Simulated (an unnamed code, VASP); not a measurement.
# CuF in two plane-wave programs

Wanted: the spread between two codes on one cell, functional and k mesh. The cell is generated by rule, not measured, and may not be a known phase. The cell is taken from a series of runs on this material, whose earlier steps may have relaxed or scaled it; both programs get it as it stands.

Main program and level: unnamed code; plane waves, with VASP 6.6.1 beside it; single point at PBEsol.

The structure was built from a prototype and need not be the compound's stable phase.

## 1. The structure

The structure is monoclinic, space group P2_1 (No. 4). The conventional cell has a = 2.753 Å, b = 6.752 Å, c = 2.753 Å, α = 90.00°, β = 120.00°, γ = 90.00°. Nearest to Cu lie 2 F at 1.79 to 1.92 Å. F has 2 Cu at 1.79 to 1.92 Å nearest. Farther neighbours and most contacts between anions are not listed.

Coordinates:

```cif
data_structure
_symmetry_space_group_name_H-M 'P2_1'
_symmetry_Int_Tables_number 4
_cell_length_a 2.7534
_cell_length_b 6.7522
_cell_length_c 2.7534
_cell_angle_alpha 90.000
_cell_angle_beta 120.000
_cell_angle_gamma 90.000
_cell_volume 44.33
loop_
_atom_site_label
_atom_site_type_symbol
_atom_site_symmetry_multiplicity
_atom_site_Wyckoff_symbol
_atom_site_fract_x
_atom_site_fract_y
_atom_site_fract_z
_atom_site_occupancy
Cu1 Cu 2 a 0.14749 0.95297 0.60216 1
F1 F 2 a 0.27107 0.67203 0.64505 1
```

## 2. VASP: single point, PBEsol

A single point gives forces, pressure and levels at one fixed geometry, so differences don't come from the geometry; what else differs is listed under the comparison.

Lines of VASP's logs that name or quote its potential files are left out.

INCAR reads:

```
SYSTEM = CuF
PREC = Accurate
ENCUT = 600
EDIFF = 1E-06
NELM = 120
ISMEAR = 1
SIGMA = 0.15
LREAL = .FALSE.
ALGO = Normal
GGA = PS
NBANDS = 24
LASPH = .TRUE.
LORBIT = 11
LWAVE = .FALSE.
LCHARG = .FALSE.
ISIF = 2
GGA_COMPAT = .FALSE.
EFERMI = MIDGAP
KPAR = 2
```

POSCAR reads:

```
CuF
1.0
    2.7533824351     -0.0000024657      0.0000000000
   -1.3766890822      2.3845003680      0.0000000000
    0.0000000000      0.0000000000      6.7521585394
Cu F
2 2
Direct
    0.1474879473      0.6021557738      0.0470340470
    0.8525120527      0.3978442262      0.5470340470
    0.2710735183      0.6450549585      0.3279659530
    0.7289264817      0.3549450415      0.8279659530
```

KPOINTS reads:

```
Automatic mesh
0
Gamma
15 15 6
0 0 0
```

PAW data sets: Cu and F (PBE family, release 64).

Started as:

```
> mpirun -np 2 vasp_std
```

Numbers of over 12 decimals in the logs are rounded to 6 here.

The log of the run:

```text
[banner, memory and clock lines left out]
running    2 mpi-ranks, on    1 nodes
 distrk:  each k-point on    1 cores,    2 groups
 distr:  one band on    1 cores,    1 groups

 POSCAR found type information on POSCAR CuF
 POSCAR found :  2 types and       4 ions
|                                                                             |
|               ----> ADVICE to this user running VASP <----                  |
|                                                                             |
|     You enforced a specific xc type in the INCAR file but a different       |
|     [... a line on the potential file left out ...]
|     I HOPE YOU KNOW WHAT YOU ARE DOING!                                     |
|                                                                             |

 LDA part: xc-table for (Slater+PW92), standard interpolation
 POSCAR, INCAR and KPOINTS ok, starting setup
 FFT: planning ... GRIDC
 FFT: planning ... GRID_SOFT
 FFT: planning ... GRID
 WAVECAR not read
 entering main loop
       N       E                     dE             d eps       ncg     rms          rms(c)
DAV:   1     0.369025077321E+03    0.36903E+03   -0.19635E+04 22360   0.264E+03
DAV:   2     0.287721756838E+02   -0.34025E+03   -0.32100E+03 21920   0.465E+02
DAV:   3    -0.171625538424E+02   -0.45935E+02   -0.44638E+02 28416   0.195E+02
DAV:   4    -0.184036530314E+02   -0.12411E+01   -0.12394E+01 26080   0.330E+01
DAV:   5    -0.184198390984E+02   -0.16186E-01   -0.16185E-01 28808   0.346E+00    0.117E+01
DAV:   6    -0.172651300878E+02    0.11547E+01   -0.20664E+01 30472   0.106E+02    0.826E+00
DAV:   7    -0.159446687904E+02    0.13205E+01   -0.54382E+00 28728   0.753E+01    0.205E+00
DAV:   8    -0.159432487559E+02    0.14200E-02   -0.42740E-01 32584   0.592E+00    0.996E-01
DAV:   9    -0.159257237051E+02    0.17525E-01   -0.23719E-02 30200   0.283E+00    0.283E-01
DAV:  10    -0.159251170308E+02    0.60667E-03   -0.10760E-02 34560   0.202E+00    0.125E-01
DAV:  11    -0.159249104473E+02    0.20658E-03   -0.70956E-04 34048   0.620E-01    0.383E-02
DAV:  12    -0.159249153380E+02   -0.48907E-05   -0.15566E-04 33616   0.191E-01    0.119E-02
DAV:  13    -0.159249149551E+02    0.38288E-06   -0.89658E-06 32824   0.468E-02
   1 F= -.15924915E+02 E0= -.15925720E+02  d E =0.241656E-02
```

Hardware: 2 MPI ranks of Intel Xeon Platinum 8488C (Sapphire Rapids), shared host.

Parts of OUTCAR (step 2):

```text
ion  position               nearest neighbor table
   1  0.147  0.602  0.047-   4 1.79   3 1.92
   2  0.853  0.398  0.547-   3 1.79   4 1.92
   3  0.271  0.645  0.328-   2 1.79   1 1.92
   4  0.729  0.355  0.828-   1 1.79   2 1.92

  LATTYP: Found a hexagonal cell.
 ALAT       =     2.7533824351
 C/A-ratio  =     2.4523140895

 Subroutine GETGRP returns: Found  2 space group operations
 (whereof  1 operations were pure point group operations)

The static configuration has the point symmetry C_1 .
 The point group associated with its full space group is C_2 .

 Found    452 irreducible k-points:

   k-points           NKPTS =    452   k-points in BZ     NKDIM =    452   number of bands    NBANDS=     24

   dimension x,y,z NGX =    24 NGY =   24 NGZ =   54
   dimension x,y,z NGXF=    48 NGYF=   48 NGZF=  108

   ENCUT  =  600.0 eV  44.10 Ry    6.64 a.u.   5.50  5.50 13.49*2*pi/ulx,y,z

   NELECT =      36.0000    total number of electrons

 k-points in reciprocal lattice and weights: Automatic mesh
   0.00000000  0.00000000  0.00000000       0.001
   0.06666667 -0.00000000  0.00000000       0.001
  -0.00000000  0.06666667  0.00000000       0.001
  -0.06666667  0.06666667  0.00000000       0.001
   0.13333333 -0.00000000  0.00000000       0.001
  -0.00000000  0.13333333  0.00000000       0.001
  -0.13333333  0.13333333  0.00000000       0.001
   0.20000000 -0.00000000  0.00000000       0.001
   0.00000000  0.20000000  0.00000000       0.001
[...]
-0.40000000 -0.26666667  0.50000000       0.001
   0.33333333  0.33333333  0.50000000       0.001

 average (electrostatic) potential at core
       1 -65.9001       2 -65.9001       3 -76.0673       4 -76.0673

 E-fermi :   4.2428

 k-point     1 :       0.0000    0.0000    0.0000
  band No.  band energies     occupation
    ...
     14       2.4834      2.00000
     15       2.8534      2.00000
     16       2.8676      2.00000
     17       3.2298      2.00000
     18       3.2734      2.00000
     19       4.4062     -0.06423
     20       7.7137      0.00000
     21       9.8418      0.00000
     22      15.6379      0.00000
     23      17.8415      0.00000
    ...

 k-point     2 :       0.0667   -0.0000    0.0000
  band No.  band energies     occupation
    ...
     14       2.5330      2.00000
     15       2.8211      2.00000
     16       2.8470      2.00000
     17       3.2339      2.00000
     18       3.3177      2.00000
     19       4.4656     -0.05660
     20       7.7269      0.00000
     21      10.0654      0.00000
     22      15.6938      0.00000
     23      17.9258      0.00000
    ...

 k-point     3 :      -0.0000    0.0667    0.0000
  band No.  band energies     occupation
    ...
     14       2.4963      2.00000
     15       2.7973      2.00000
     16       2.9034      2.00000
     17       3.1658      2.00000
     18       3.3402      2.00000
     19       4.4543     -0.06279
     20       7.7166      0.00000
     21      10.0589      0.00000
     22      15.7099      0.00000
     23      17.9325      0.00000
    ...

  Total        1.5220287      1.1209823      3.4125147      0.6228351      0.0000000      0.0000000
  in kB       55.0081543     40.5138002    123.3328518     22.5100964      0.0000000      0.0000000
  external PRESSURE =      72.9516021 kB  Pullay stress =       0.0000000 kB

  energy-cutoff  :      600.00
  volume of cell :       44.33
      direct lattice vectors                 reciprocal lattice vectors
     2.753382435 -0.000002466  0.000000000     0.363189837  0.209687316  0.000000000
    -1.376689082  2.384500368  0.000000000     0.000000376  0.419375283  0.000000000
     0.000000000  0.000000000  6.752158539     0.000000000  0.000000000  0.148100788

 POSITION                                       TOTAL-FORCE (eV/Angst)
 -----------------------------------------------------------------------------------
     -0.42289      1.43584      0.31758         0.420315      0.236872      1.684690
      1.79958      0.94866      3.69366        -0.420315     -0.236872      1.684690
     -0.14167      1.53813      2.21448         0.558823      0.422990     -1.684690
      1.51836      0.84636      5.59056        -0.558823     -0.422990     -1.684690
 -----------------------------------------------------------------------------------
    total drift:                               -0.000000     -0.000001     -0.000690

  FREE ENERGIE OF THE ION-ELECTRON SYSTEM (eV)
  ---------------------------------------------------
  free  energy   TOTEN  =       -15.9249149551 eV

  energy  without entropy=      -15.9273315197  energy(sigma->0) =      -15.92572048

 total charge
# of ion       s       p       d       tot
------------------------------------------
    1        0.355   0.292   9.279   9.926
    2        0.355   0.292   9.279   9.926
    3        1.732   4.336   0.000   6.068
    4        1.732   4.336   0.000   6.068
--------------------------------------------------
tot          4.173   9.256  18.558  31.987

[... 3 further parts left out ...]
```

This run has no spin polarisation, although Cu can carry a moment. The gap is read on the k-mesh alone, so it is an upper bound where the band edges lie off the mesh. The gap is under twice the smearing width, so the edge states are partly filled and the run can't tell a small gap from a semimetal. The PAW data sets were made with PBE, which is usual practice but a small mismatch for other functionals. Methfessel-Paxton smearing is not meant for a cell with a gap.

## 3. The unnamed code: single point, PBEsol

The unnamed code runs on its default PAW (the set named soft_2) files.

The same cell, functional, mesh and smearing now go to the unnamed code, which takes its cutoff from its data sets.

input.yaml reads:

```yaml
crystal:
  lattice:
    - [2.7533824351, -2.4657e-06, 0.0]
    - [-1.3766890822, 2.384500368, 0.0]
    - [0.0, 0.0, 6.7521585394]
  atoms:
    - { symbol: Cu, position: [0.1474879473, 0.6021557738, 0.047034047] }
    - { symbol: Cu, position: [0.8525120527, 0.3978442262, 0.547034047] }
    - { symbol: F, position: [0.2710735183, 0.6450549585, 0.327965953] }
    - { symbol: F, position: [0.7289264817, 0.3549450415, 0.827965953] }
kpoints:
  mp_grid: { grid: [15, 15, 6] }
hamiltonian:
  xc: pbesol
scf:
  occupations: { method: methfessel_paxton, width: 0.15 }
output:
  forces: true
  stress: true
  eigenvalues: true
```

Started as:

```
> dft run input.yaml --threads 4 --pin off --max-ram 7168MiB --backend cpu --events-out ev --progress --plain --runs-dir out
```

The log of the run:

```text
Engine: dft, aarch64-unknown-linux-gnu
Pseudopotentials: kind: paw
Pseudopotential: Cu, paw, valence charge 19, recommended cutoff 420 eV (normal), Cu.paw
Pseudopotential: F, paw, valence charge 7, recommended cutoff 420 eV (normal), F.paw
Functional definition: PBEsol
  exchange = pbesol_x
  correlation = pbesol_c
Crystal: 4 atoms, lattice volume = 44.331 Å³
Basis set: ecut = 420 eV, 857 PW (Γ), exchange–correlation on 40×40×96 points (8 copies of the dense FFT grid, shifted against one another)
Bands: 32, of which v1, the nominal top of the filled ones, is band 26 counted from 1 (25 counted from 0)
Symmetry: 2 space group operations
Space group: P21 (ITA 4), of the structure as read, at distance tolerance 3.5e-5 Å
k-points: 452 of 1350 (time reversal used)
Non-local potential: Cu, projectors of the file, l = 0: 3, l = 1: 2, l = 2: 3, l = 3: 1
Non-local potential: F, projectors of the file, l = 0: 2, l = 1: 2, l = 2: 1
PAW form: soft (Blöchl's): semilocal exchange-correlation on the pseudo side does not see the compensation charge
PAW frozen core: Cu, regenerated for the run's functional, and the local potential with it (the file was generated under x = pbe(κ = 0.804, μ = 0.219515), c = pbe(β = 0.066725))
PAW frozen core: F, regenerated for the run's functional, and the local potential with it (the file was generated under x = pbe(κ = 0.804, μ = 0.219515), c = pbe(β = 0.066725))
PAW one-centre angular grid: Cu, 590 points (default); XC on 64 Gauss nodes
PAW one-centre angular grid: F, 110 points (default); XC on 64 Gauss nodes
Initial density: superposition of atomic densities (neutral atoms: chi_scale 0, normalization atom), corrected by the library's trained network
Initial wavefunctions: pseudopotential atomic-orbital guess
Functional: x = pbesol(κ = 0.804, μ = 0.123457), c = pbesol(β = 0.046)
SCF iter   1: F=—  HF=-14776.231995 eV  |F-HF|=—  |Δ(HF+E_count)|=         —  Δρ=2.18e-2  dr2=1.24e-1  ethr=1.77e-3  ⟨swp⟩=5.1  Hψ=51510  notcnv=0
preconditioner: auto → LDOS  [insulator: Δε(μ)=0.181 eV  Ē_g=13.467 eV  σ=0.150 eV  W_gap=0.65  n_scr=24 (ndim 8)  ℏωp=33.5 eV  f_vac=0.036  D(μ)=0.25/eV (n_scr^D=2)  ε∞_Penn≈7.2  β→1.0]
SCF iter   2: F=—  HF=-14776.385747 eV  |F-HF|=—  |Δ(HF+E_count)|=   1.54e-1  S|Δr|=    0.00e0  Δρ=5.14e-2  dr2=6.50e-1  ethr=2.38e-4  ⟨swp⟩=2.0  Hψ=31796  notcnv=0  defer=748  recentre
SCF iter   3: F=—  HF=-14776.200117 eV  |F-HF|=—  |Δ(HF+E_count)|=   1.86e-1  S|Δr|=    0.00e0  Δρ=7.87e-3  dr2=1.47e-2  ethr=2.38e-4  ⟨swp⟩=2.0  Hψ=27432  notcnv=0  defer=748
SCF iter   4: F=—  HF=-14776.196702 eV  |F-HF|=—  |Δ(HF+E_count)|=   3.41e-3  S|Δr|=    0.00e0  Δρ=7.73e-4  dr2=7.05e-5  ethr=2.83e-5  ⟨swp⟩=2.0  Hψ=19829  notcnv=0  defer=267
automatic band count: iteration 4 solves 31 bands in place of 32: the levels show a gap, and the empty bands left out lie too high to hold charge; the band table lists the bands solved (type scf.n_extra_bands for more)
SCF iter   5: F=—  HF=-14776.196700 eV  |F-HF|=—  |Δ(HF+E_count)|=   2.23e-6  S|Δr|=    0.00e0  Δρ=1.45e-4  dr2=5.45e-6  ethr=1.36e-7  ⟨swp⟩=2.5  Hψ=26552  notcnv=0  defer=251
SCF iter   6: F=—  HF=-14776.196699 eV  |F-HF|=—  |Δ(HF+E_count)|=   3.80e-7  S|Δr|=    0.00e0  Δρ=3.66e-5  dr2=3.66e-7  ethr=1.05e-8  ⟨swp⟩=2.0  Hψ=17955  notcnv=0  defer=251
SCF iter   7: F=-14776.196699 eV  HF=-14776.196699 eV  |F-HF|=2.58e-10  |Δ(HF+E_count)|=   4.06e-8  S|Δr|=    0.00e0  Δρ=2.29e-6  dr2=1.04e-9  ethr=1.92e-10  ⟨swp⟩=7.3  Hψ=58160  notcnv=0
SCF 1 converged in 7 iterations: F = -14776.196699 eV  dr2 = 1.04e-9
  greatest PAW one-centre occupation: 1.000 electrons in one spin orbital (limit 2), on the Cu atom at site 1 (counted from 0), in its partial waves of l = 0
SCF converged after 7 iterations
Stability not checked: this state was not tested for a lower state beside it, because cold or Methfessel-Paxton smearing, or corrected tetrahedra, fill the levels in a way that the test cannot read (fill_not_monotonic; see scf.lower_state_search)
Free energy (F): -14776.196699 eV
Harris-Foulkes:  -14776.196699 eV  (|F-HF|=2.58e-10)
Internal energy: -14776.199118 eV  (E = F + TS)
E sigma→0 (E₀):  -14776.197304 eV
Entropy (-TS):   0.002419 eV (0.605 meV/atom)
Fermi energy:    10.264027 eV
Step filling:    the computed levels leave a gap of 0.1845 eV = 1.2 smearing widths at the electron count; against every level under it full and every level over it empty, smearing changes F+E_penalty+E_count by +0.959 meV and its σ→0 estimate by +0.354 meV
--- Per-component energies (eV) ---
  E_band       = -941.492965
  E_kinetic    = 1010.935914
  E_local      = -10464.427672  (includes V_loc(G=0)·N_el)
  E_nonlocal   = 953.608526
  E_hartree    = 4523.082486
  E_xc         = -330.409202
  E_vxc        = -427.220298  (∫ρ·V_xc dr)
  E_paw        = -3656.632855  (= ΣΔE_a)
  E_vpaw       = -1060.557195  (= ΣTr[D̂ρ^β])
  E_aug_tail   = 0.004568  (compensation charges beyond the density's cutoff)
  E_ewald      = -6812.858172
  E_core_change = 0.497290  (= ΣΔE_core)
  E_smearing   = 0.002419  (= −TS)
  E_closure    = 0.000000  (closes the sum)
  Σ components = -14776.196699   (vs F -14776.196699, Δ=0.00e0)
--- Forces (eV/Å), atoms counted from 1 ---
  atom   1  Cu     0.35371389     0.18481666     1.62003472
  atom   2  Cu    -0.35371389    -0.18481666     1.62003472
  atom   3  F      0.47934660     0.36836035    -1.62000429
  atom   4  F     -0.47934660    -0.36836035    -1.62000429
  max |Σ_I F_I| component: 6.09e-5 eV/Å
--- Stress (GPa, compression-positive) ---
        5.443836       1.932869       0.000000
        1.932869       4.206622       0.000000
        0.000000       0.000000      10.845050
  P = ⅓ Tr σ = 6.8318 GPa (68.318 kbar)
--- Band table (eV; the first three rows and the last of 452) ---
  k-point 0: bands = [... 22 lower, 8.8781, 8.8878, 9.2491, 9.2924, 10.4253, 13.7228, 15.8490, 21.6324, ... 1 higher]
  k-point 1: bands = [... 22 lower, 8.8991, 8.9210, 9.2237, 9.2617, 10.5665, 13.2961, 16.3237, 20.8795, ... 1 higher]
  k-point 2: bands = [... 22 lower, 8.9613, 8.9952, 9.1543, 9.1838, 10.9958, 12.4898, 17.2888, 19.6459, ... 1 higher]
  k-point 451: bands = [... 22 lower, 9.2410, 9.2410, 9.5431, 9.5431, 13.8175, 13.8175, 17.7682, 17.7682, ... 1 higher]
```

Run time: 10 s. Hardware: 4 threads of Arm Neoverse V2, shared host.

The column dr2 measures how far the density is from self-consistency, as an energy; F and HF (Harris–Foulkes) agree once it is small.

The run ends at a pressure of 6.83 GPa, with forces up to 1.7 eV/Å.

## 4. Differences

Known differences besides the PAW data sets themselves: the data sets differ in valence electrons: 52 a cell in the unnamed code, 36 in VASP; the data sets hold 52 valence electrons in the unnamed code (default PAW (the set named soft_2) files) and 36 in VASP; the cutoff is 420 eV in the unnamed code and 600 eV in VASP; the unnamed code makes its cores anew for this functional, VASP keeps those of its PBE data sets. Total energies have different zeros and are not compared.

Compared:

```tsv
quantity	unnamed code	VASP	difference
pressure (GPa)	6.83	7.30	-0.46
```

Forces (eV/Å; atoms numbered as in POSCAR):

```tsv
atom	unnamed code x, y, z	VASP x, y, z
Cu1	0.354, 0.185, 1.620	0.420, 0.237, 1.685
Cu2	-0.354, -0.185, 1.620	-0.420, -0.237, 1.685
F3	0.479, 0.368, -1.620	0.559, 0.423, -1.685
F4	-0.479, -0.368, -1.620	-0.559, -0.423, -1.685
```

The forces differ by 64 meV/Å r.m.s., which is 6.2 % of the r.m.s. force of 1.03 eV/Å (both taken over all components).

## 5. Further runs

The difference is large enough to ask for its cause, so further runs change the set-up of one program at a time, as the table lists.

```tsv
run	r.m.s. force difference (% of the r.m.s. force)
as above	6.2
VASP with the data sets Cu_sv_GW and F and a cutoff of 700 eV	1.7
```

## 6. VASP: single point, PBEsol

With cell and atoms fixed, the geometry can't cause a difference; cores, projectors, grids and the points listed under the comparison can.

Changes to INCAR since step 2:

```diff
@@ -17,3 +17,2 @@
 GGA_COMPAT = .FALSE.
-EFERMI = MIDGAP
 KPAR = 2
```

POSCAR reads:

```
CuF
1.0
    2.7533824351     -0.0000024657      0.0000000000
   -1.3766890822      2.3845003680      0.0000000000
    0.0000000000      0.0000000000      6.7521585394
Cu F
2 2
Direct
    0.3220762638      0.6392296682      0.0470340470
    0.6554095971      0.3058963349      0.5470340470
    0.3709860631      0.7584381428      0.3279659530
    0.7043193964      0.4251048095      0.8279659530
```

KPOINTS is that of step 2.

Started as:

```
> mpirun -np 2 vasp_std
```

The log of the run:

```text
[banner, memory and clock lines left out]
running    2 mpi-ranks, on    1 nodes
[...]
[... a notice as in an earlier step ...]

 LDA part: xc-table for (Slater+PW92), standard interpolation
 POSCAR, INCAR and KPOINTS ok, starting setup
[...]
entering main loop
       N       E                     dE             d eps       ncg     rms          rms(c)
DAV:   1     0.368556769275E+03    0.36856E+03   -0.19634E+04 33312   0.264E+03
DAV:   2     0.283363673219E+02   -0.34022E+03   -0.32126E+03 33024   0.465E+02
DAV:   3    -0.170425188089E+02   -0.45379E+02   -0.43991E+02 42408   0.193E+02
DAV:   4    -0.182775327610E+02   -0.12350E+01   -0.12329E+01 39168   0.330E+01
[...]
DAV:  12    -0.160189076658E+02    0.83213E-04   -0.44104E-04 47272   0.531E-01    0.228E-02
DAV:  13    -0.160189079884E+02   -0.32257E-06   -0.82896E-05 45640   0.119E-01    0.601E-03
DAV:  14    -0.160189078440E+02    0.14442E-06   -0.56007E-06 40104   0.420E-02
   1 F= -.16018908E+02 E0= -.16021079E+02  d E =0.651274E-02
```

Hardware: 2 MPI ranks of Intel Xeon Platinum 8488C (Sapphire Rapids), shared host.

Parts of OUTCAR (step 6):

```text
  Total        0.2040059      0.2448152     -0.0634438      0.0021437     -0.2046193      0.0251277
  in kB        7.3730460      8.8479485     -2.2929421      0.0774746     -7.3952157      0.9081479
  external PRESSURE =       4.6426841 kB  Pullay stress =       0.0000000 kB

 POSITION                                       TOTAL-FORCE (eV/Angst)
 -----------------------------------------------------------------------------------
      0.00678      1.52424      0.31758         0.012529      0.083445      0.189683
      1.38347      0.72941      3.69366        -0.016574      0.005188      0.293388
     -0.02267      1.80850      2.21448        -0.003440     -0.073718     -0.265728
      1.35402      1.01366      5.59056         0.007485     -0.014916     -0.217343
 -----------------------------------------------------------------------------------
    total drift:                                0.000168      0.000126     -0.000711

  FREE ENERGIE OF THE ION-ELECTRON SYSTEM (eV)
  ---------------------------------------------------
  free  energy   TOTEN  =       -16.0189078440 eV

  energy  without entropy=      -16.0254205889  energy(sigma->0) =      -16.02107876

[... 1 part as in an earlier step ...]

[... 2 further parts left out ...]
[key lines of the parts left out:]
E-fermi :   4.0167
```

Oxides and halides of Cu are often magnetic insulators, and a metal at this level, without U or exact exchange, may be an artefact.

(Continued in part 2 of 2.)

[Lines on the potential files, build, host, timing and source positions are cut from VASP's logs without a mark.]

[Logs are printed without paths, hosts, clocks, repeated set-up lines and the standing remarks that a program may print on its own settings, such as how far it seeks lower states.]

[Hosts, paths, dates, database ids (printed as entryN), source tags and the programs' standing remarks are cut or masked in the printed files.]
